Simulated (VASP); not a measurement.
Write the native input for VASP 6.6.1 that does the following.

```yaml
Task: single point
Functional: PBE
Potentials_or_basis: VASP PAW PBE potentials, release 64 (Nb_sv, S, N, H)
Cutoff: 520 eV
k_mesh: 2 × 2 × 1
Occupations: fermi-dirac, width 0.15 eV
Spin: no spin polarisation
Dipole_correction: no
Further_INCAR_settings: LREAL = Auto; ALGO = Fast; EDIFF = 1e-07; NBANDS = 66
```

The structure of Nb4H2S8N lies in POSCAR:

```
Nb4H2S8N
1.0
    6.7000000000      0.0000000000      0.0000000000
   -3.3500000000      5.8023700000      0.0000000000
    0.0000000000      0.0000000000     14.1500000000
Nb S N H
4 8 1 2
Direct
   -0.0036090967     -0.0435167009      0.1777314488
   -0.0261850860      0.4694805743      0.1940918728
    0.5086298017     -0.0168896503      0.1822756184
    0.4931117757      0.4712384767      0.1787067138
    0.3244467352      0.1523860078      0.2898657244
    0.3582769555      0.1558673439      0.0701272085
    0.3983979214      0.6891839024      0.2921413428
    0.3074379714      0.6329654951      0.0691236749
    0.8504794091      0.1196752362      0.2932720848
    0.8101191507      0.0831039730      0.0737314488
    0.8020937052      0.6365157686      0.2840706714
    0.7894106039      0.6164032973      0.0613003534
    0.1445880709      0.6011164404      0.3495477032
    0.1100314220      0.7303912022      0.3613498233
    0.1089204104      0.4846467909      0.4014346290
```

The cell was built by a generator and needn't be a form met in nature.

One way to write it, as run:

INCAR

```
SYSTEM = Nb4H2S8N
  PREC = Accurate
  ENCUT = 520
  EDIFF = 1E-7
  ISMEAR = -1
  SIGMA = 0.15
  LREAL = Auto
  LASPH = .True.
  NELM = 100
  ALGO = Fast
  ISIF = 2
  LWAVE = .False.
  LCHARG = .False.
  GGA = PE
  NBANDS = 66
```

KPOINTS

```
regular mesh
0
Gamma
  2 2 1
  0 0 0
```

Potentials or basis: VASP PAW PBE potentials, release 64 (Nb_sv, S, N, H).

Launch:

```console
$ cat potpaw_PBE.64/Nb_sv/POTCAR potpaw_PBE.64/S/POTCAR potpaw_PBE.64/N/POTCAR potpaw_PBE.64/H/POTCAR > POTCAR
$ mpirun -np 1 vasp_std > vasp.out
```

It gave:

- Largest force: 2.477 eV/Å
- Band gap on the k mesh: none (metal or under the smearing width)

Caveat: the k mesh is coarse (spacing up to 0.54 Å⁻¹), so the values aren't converged.

Wall time 11 min on 1 thread of Intel(R) Xeon(R) Platinum 8488C (Sapphire Rapids) (shared host), peak memory 0.65 GiB.
